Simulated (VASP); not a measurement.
Computed with LDA (Ceperley-Alder, Perdew-Zunger), VASP's LDA PAW potentials (set 64) (plane waves; VASP).

Input for VASP

**POSCAR**
```
Hf
4.9372620
  0.3162165675  -0.5477031539   0.0000000000
  0.3162165675   0.5477031539   0.0000000000
  0.0000000000   0.0000000000   0.9999999258
Hf
2
Direct
  0.3333330000   0.6666670000   0.2500000000
  0.6666670000   0.3333330000   0.7500000000
```

### KPOINTS
```
k-points along high-symmetry lines
10
Line-mode
Reciprocal
  0.000000   0.000000   0.000000 ! GAMMA
  0.000000   0.500000   0.000000 ! M

  0.000000   0.500000   0.000000 ! M
 -0.333333   0.666667   0.000000 ! K

 -0.333333   0.666667   0.000000 ! K
  0.000000   0.000000   0.000000 ! GAMMA

  0.000000   0.000000   0.000000 ! GAMMA
  0.000000   0.000000   0.500000 ! A

  0.000000   0.000000   0.500000 ! A
  0.000000   0.500000   0.500000 ! L

  0.000000   0.500000   0.500000 ! L
 -0.333333   0.666667   0.500000 ! H

 -0.333333   0.666667   0.500000 ! H
  0.000000   0.000000   0.500000 ! A

  0.000000   0.500000   0.500000 ! L
  0.000000   0.500000   0.000000 ! M

 -0.333333   0.666667   0.500000 ! H
 -0.333333   0.666667   0.000000 ! K
```

INCAR:
```
LORBIT=11
ISMEAR=0   ! Gaussian
LCHARG=.FALSE.
ICHARG=11   ! fixed density
SIGMA=0.05   ! width (eV)
LASPH=.TRUE.
PREC=Accurate
ENCUT=400
LWAVE=.FALSE.
LMAXMIX=6   ! l cut-off of mixed one-centre charges
LREAL=.FALSE.   ! projection in real space or not
SYSTEM=Hf
EDIFF=1E-7   ! SCF stop (eV)
ALGO=Normal
NELM=100   ! most electronic steps
```

POTCAR, in this order: Hf_pv (LDA.64 set). Program: vasp_std. Read from the step before: CHGCAR.

Output

OUTCAR:
```
 ion  position               nearest neighbor table
   1  0.333  0.667  0.250-   2 3.06   2 3.06   2 3.06   2 3.06   2 3.06   2 3.06
   2  0.667  0.333  0.750-   1 3.06   1 3.06   1 3.06   1 3.06   1 3.06   1 3.06
  LATTYP: Found a hexagonal cell.
 ALAT       =     3.1224880541
 C/A-ratio  =     1.5811947230
 Subroutine PRICEL returns:
 Original cell was already a primitive cell.
 Subroutine GETGRP returns: Found 24 space group operations
The static configuration has the point symmetry D_3d.
 The point group associated with its full space group is D_6h.
The dynamic configuration has the point symmetry D_3d.
 Subroutine INISYM returns: Found 24 space group operations
   k-points           NKPTS =     90   k-points in BZ     NKDIM =     90   number of bands    NBANDS=     14
   number of dos      NEDOS =    301   number of ions     NIONS =      2
   total plane-waves  NPLWV =  12800
   dimension x,y,z NGX =    20 NGY =   20 NGZ =   32
   dimension x,y,z NGXF=    40 NGYF=   40 NGZF=   64
   ions per type =               2
   PREC   = accura    normal or accurate (medium, high low for compatibility)
   ISTART =      0    job   : 0-new  1-cont  2-samecut
   ICHARG =     11    charge: 1-file 2-atom 10-const
   ISPIN  =      1    spin polarized calculation?
   LNONCOLLINEAR =      F non collinear calculations
   LSORBIT =      F    spin-orbit coupling
...
```

File OSZICAR:
```
       N       E                     dE             d eps       ncg     rms          rms(c)
DAV:   1     0.413382783275E+02    0.41338E+02   -0.10448E+04  2584   0.112E+03
DAV:   2    -0.196775201908E+02   -0.61016E+02   -0.59589E+02  3192   0.243E+02
DAV:   3    -0.213739159342E+02   -0.16964E+01   -0.16581E+01  3438   0.284E+01
DAV:   4    -0.213893863936E+02   -0.15470E-01   -0.15393E-01  2976   0.334E+00
DAV:   5    -0.213896520958E+02   -0.26570E-03   -0.26568E-03  3396   0.341E-01
DAV:   6    -0.213896574231E+02   -0.53273E-05   -0.53269E-05  3124   0.465E-02
DAV:   7    -0.213896576123E+02   -0.18923E-06   -0.18938E-06  3290   0.654E-03
DAV:   8    -0.213896576190E+02   -0.66623E-08   -0.69329E-08  2660   0.116E-03
   1 F= -.21389658E+02 E0= -.21387883E+02  d E =-.354886E-02
```

### OUTCAR
```
 val. band max:        5.4190464616   @ k =  -0.0000   0.0000   0.5000

 cond. band min:       5.4457328675   @ k =  -0.3333   0.6667   0.2222



 k-point     1 :       0.0000    0.0000    0.0000
  band No.  band energies     occupation
      1     -25.6137      2.00000
      2     -24.6561      2.00000
      3     -24.6561      2.00000
      4     -24.4940      2.00000
      5     -24.4926      2.00000
      6     -24.4926      2.00000
      7      -2.2478      2.00000
      8       1.3730      2.00000
      9       6.3790      0.00000
     10       6.4221      0.00000
     11       6.4221      0.00000
     12       6.7325      0.00000
     13       7.3169      0.00000
     14       7.3169      0.00000

 k-point     2 :       0.0000    0.0556    0.0000
  band No.  band energies     occupation
      1     -25.6034      2.00000
      2     -24.6786      2.00000
      3     -24.6636      2.00000
      4     -24.5166      2.00000
      5     -24.4987      2.00000
      6     -24.4955      2.00000
      7      -2.1448      2.00000
      8       1.4744      2.00000
      9       6.1182      0.00000
     10       6.2120      0.00000
     11       6.5185      0.00000
     12       6.9759      0.00000
     13       7.2072      0.00000
     14       7.4085      0.00000

 k-point     3 :       0.0000    0.1111    0.0000
  band No.  band energies     occupation
      1     -25.5731      2.00000
      2     -24.7435      2.00000
      3     -24.6851      2.00000
      4     -24.5845      2.00000
      5     -24.5129      2.00000
      6     -24.5041      2.00000
      7      -1.8436      2.00000
      8       1.7638      2.00000
      9       5.6436      0.00000
     10       5.7636      0.00000
     11       6.8052      0.00000
     12       6.8921      0.00000
     13       7.3458      0.00000
     14       7.5600      0.00000

 k-point     4 :       0.0000    0.1667    0.0000
  band No.  band energies     occupation
      1     -25.5245      2.00000
...
```

The density is held fixed in this step, so its total energy and stress have no physical meaning. Unless said otherwise, spin-orbit coupling is left out, though it shifts the bands of the heavy elements here.

Hf is a metal, and the number of filled bands changes along the path. The "val. band max" and "cond. band min" lines give only the highest filled and lowest empty levels at the sampled k-points, so the small difference between them is no band gap.

The crystal is Hf in the hcp structure. It was relaxed first, which changed the volume by -6 %.
